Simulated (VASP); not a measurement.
OSZICAR of a VASP run on TiSe2 (1T layered):

OSZICAR:
```
       N       E                     dE             d eps       ncg     rms          rms(c)
DAV:   1     0.203421086898E+03    0.20342E+03   -0.11660E+04  1856   0.148E+03
DAV:   2     0.476765360406E+01   -0.19865E+03   -0.19654E+03  2032   0.368E+02
DAV:   3    -0.150033443974E+02   -0.19771E+02   -0.19094E+02  2952   0.103E+02
DAV:   4    -0.155488458633E+02   -0.54550E+00   -0.54530E+00  2264   0.177E+01
DAV:   5    -0.155710077603E+02   -0.22162E-01   -0.22161E-01  2944   0.299E+00    0.127E+01
DAV:   6    -0.143437729107E+02    0.12272E+01   -0.47240E+01  2552   0.492E+01    0.114E+01
DAV:   7    -0.129240638558E+02    0.14197E+01   -0.30379E+01  2648   0.357E+01    0.497E+00
DAV:   8    -0.126781218479E+02    0.24594E+00   -0.38472E+00  2352   0.147E+01    0.197E+00
DAV:   9    -0.126336654404E+02    0.44456E-01   -0.39592E-01  2368   0.474E+00    0.419E-01
DAV:  10    -0.126349454368E+02   -0.12800E-02   -0.20026E-02  2192   0.119E+00    0.231E-01
DAV:  11    -0.126351209963E+02   -0.17556E-03   -0.16787E-02  2712   0.841E-01    0.177E-01
DAV:  12    -0.126345808761E+02    0.54012E-03   -0.31587E-03  2488   0.371E-01    0.387E-02
DAV:  13    -0.126345901791E+02   -0.93030E-05   -0.50322E-05  2072   0.633E-02    0.236E-02
DAV:  14    -0.126345801229E+02    0.10056E-04   -0.62674E-05  2880   0.520E-02    0.407E-03
DAV:  15    -0.126345804738E+02   -0.35089E-06   -0.13298E-06  1920   0.111E-02    0.287E-03
DAV:  16    -0.126345803700E+02    0.10377E-06   -0.11904E-06  2112   0.707E-03    0.993E-04
DAV:  17    -0.126345803737E+02   -0.37230E-08   -0.46040E-08  1064   0.167E-03
   1 F= -.12634580E+02 E0= -.12634639E+02  d E =-.126346E+02
```

Question: Which electronic solver shows in the log?

Answer: It is blocked Davidson (ALGO = Normal, or the opening steps of other solvers). The INCAR had ALGO = Normal.

Question: Can the final energy be trusted as converged?

Answer: The run converged. It stopped with EDIFF = 1E-7, NELM = 100, NSW = 30 and EDIFFG = -0.01 after 1 ionic step (vdW-DF-cx, plane waves, VASP's PBE PAW potentials (set 64)).

The compound is TiSe2 in the 1T layered structure. It was relaxed first.
